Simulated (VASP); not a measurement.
Here is the system:

```xyz
2
Lattice="0.0000 2.8057 2.8057 2.8057 0.0000 2.8057 2.8057 2.8057 0.0000" Properties=species:S:1:pos:R:3 pbc="T T T"
Rb     0.0000     0.0000     0.0000
F      2.8057     2.8057     2.8057
```

Level of theory: PBEsol GGA, VASP's PBE PAW potentials (set 64) (plane waves; VASP 6.6.1). Settings: 520 eV cut-off, 8×8×8 Γ-centred mesh, Gaussian smearing of 0.010 eV, potentials Rb_sv F.

### Question
Give the electronic dielectric tensor ε∞ (DFPT, local fields included).

### Answer

```
2.14  0.00  0.00
0.00  2.14  0.00
0.00  0.00  2.14
```

### Question
Give the Born effective charges.

### Answer

```json
[
 {"atom": "Rb1", "Z*xx": "1.21", "Z*yy": "1.21", "Z*zz": "1.21", "mean": "1.21"},
 {"atom": "F2", "Z*xx": "-1.21", "Z*yy": "-1.21", "Z*zz": "-1.21", "mean": "-1.21"}
]
```

### Question
And the static tensor with the ions free?

### Answer

```
6.75  0.00  0.00
0.00  6.75  0.00
0.00  0.00  6.75
```

### Question
Which frequencies do the optical Γ-point modes have (no LO-TO splitting)?

### Answer
152 (×3) cm⁻¹.

The compound is RbF in the rock salt structure. It was relaxed first.
